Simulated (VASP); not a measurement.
Computed with LDA (Ceperley-Alder, Perdew-Zunger), VASP's LDA PAW potentials (set 64) (plane waves; VASP).

The input files of a VASP run:

KPOINTS:
```
Regular mesh
0
gamma
 6 6 5
```

### POSCAR
```
K2PtC2
1
    5.1383400000     0.0000000000     0.0000000000
   -2.5691700000     4.4499330000     0.0000000000
    0.0000000000     0.0000000000     5.1945400000
K Pt C
2 1 2
Direct
  0.3407240000   0.6766920000   0.7734720000
  0.6714070000   0.3354360000   0.2094090000
 -0.0037860000  -0.0016860000   0.5029000000
  0.0069840000  -0.0033650000   0.8769760000
 -0.0153290000  -0.0070770000   0.1372430000
```

INCAR:
```
SYSTEM = K2PtC2
PREC = Accurate
ENCUT = 400
EDIFF = 1E-6
NELM = 100
ALGO = Normal
LREAL = .FALSE.
LASPH = .TRUE.
ISMEAR = -1
SIGMA = 0.01
LMAXMIX = 6
LWAVE = .FALSE.
LCHARG = .FALSE.
ISIF = 2
```

POTCAR, in this order: K_sv Pt C (LDA.64 set). Program: vasp_std.

Output

OUTCAR:
```
 ion  position               nearest neighbor table
   1  0.341  0.677  0.773-   3 3.24   3 3.28   3 3.33   2 3.70   2 3.74   2 3.75
   2  0.671  0.335  0.209-   3 3.32   3 3.32   3 3.37   1 3.70   1 3.74   1 3.75
   3  0.996  0.998  0.503-   5 1.90   4 1.94   1 3.24   1 3.28   2 3.32   2 3.32   1 3.33   2 3.37
  LATTYP: Found a hexagonal cell.
 ALAT       =     5.1383400000
 C/A-ratio  =     1.0109373844
 Subroutine PRICEL returns:
 Original cell was already a primitive cell.
 Subroutine GETGRP returns: Found  1 space group operations
The static configuration has the point symmetry C_1 .
The dynamic configuration has the point symmetry C_1 .
 Subroutine INISYM returns: Found  1 space group operations
 Subroutine IBZKPT returns following result:
 Found     92 irreducible k-points:

 Following reciprocal coordinates:
            Coordinates               Weight
  0.000000  0.000000  0.000000      1.000000
  0.166667  0.000000  0.000000      2.000000
  0.000000  0.166667  0.000000      2.000000
 -0.166667  0.166667  0.000000      2.000000
  0.333333  0.000000  0.000000      2.000000
  0.000000  0.333333  0.000000      2.000000
 -0.333333  0.333333  0.000000      2.000000
...
```

**OSZICAR**
```
       N       E                     dE             d eps       ncg     rms          rms(c)
DAV:   1     0.197134168021E+03    0.19713E+03   -0.14629E+04  4048   0.119E+03
DAV:   2    -0.163699335440E+02   -0.21350E+03   -0.20732E+03  4808   0.343E+02
DAV:   3    -0.330914270029E+02   -0.16721E+02   -0.16607E+02  6672   0.819E+01
DAV:   4    -0.336911093082E+02   -0.59968E+00   -0.59789E+00  5834   0.150E+01
DAV:   5    -0.337098010660E+02   -0.18692E-01   -0.18690E-01  6172   0.205E+00    0.186E+01
DAV:   6    -0.304763457954E+02    0.32335E+01   -0.17882E+01  4864   0.217E+01    0.677E+00
DAV:   7    -0.300639855439E+02    0.41236E+00   -0.39973E+00  5146   0.116E+01    0.541E+00
DAV:   8    -0.300193197688E+02    0.44666E-01   -0.34473E-01  5856   0.305E+00    0.281E+00
DAV:   9    -0.300006766206E+02    0.18643E-01   -0.10448E-01  5136   0.225E+00    0.486E-01
DAV:  10    -0.299991646669E+02    0.15120E-02   -0.17190E-02  5138   0.866E-01    0.128E-01
DAV:  11    -0.299993868729E+02   -0.22221E-03   -0.15601E-03  6016   0.238E-01    0.394E-02
DAV:  12    -0.299994426525E+02   -0.55780E-04   -0.13130E-04  5316   0.625E-02    0.119E-02
DAV:  13    -0.299994474812E+02   -0.48288E-05   -0.15125E-05  5682   0.279E-02    0.870E-03
DAV:  14    -0.299994481153E+02   -0.63404E-06   -0.10504E-06  3708   0.718E-03
   1 F= -.29999448E+02 E0= -.29999448E+02  d E =-.200473E-10
```

**OUTCAR**
```
------------------------ aborting loop because EDIFF is reached ----------------------------------------
  FORCE on cell =-STRESS in cart. coord.  units (eV):
  Direction    XX          YY          ZZ          XY          YZ          ZX
  --------------------------------------------------------------------------------------
  Total       -1.4267061     -1.3763615     -6.2692552     -0.1718475      0.0610580      0.4129979
  in kB      -19.2451672    -18.5660580    -84.5674287     -2.3180908      0.8236254      5.5710237
  external PRESSURE =     -40.7928846 kB  Pullay stress =       0.0000000 kB
  volume of cell :      118.77
      direct lattice vectors                 reciprocal lattice vectors
     5.138340000  0.000000000  0.000000000     0.194615382  0.112361242  0.000000000
    -2.569170000  4.449933000  0.000000000     0.000000000  0.224722485  0.000000000
     0.000000000  0.000000000  5.194540000     0.000000000  0.000000000  0.192509828
  FREE ENERGIE OF THE ION-ELECTRON SYSTEM (eV)
  ---------------------------------------------------
  free  energy   TOTEN  =       -29.9994481153 eV

  energy  without entropy=      -29.9994481152  energy(sigma->0) =      -29.99944812
```
(Selected blocks of OUTCAR.)

At this cut-off the stress carries a Pulay error, which pulls relaxed volumes low.

The structure comes from a computed database's K2PtC2 entry (P-3m1); how it stands against other phases isn't given here. The cell was not relaxed at this level, atoms are displaced from their ideal sites.
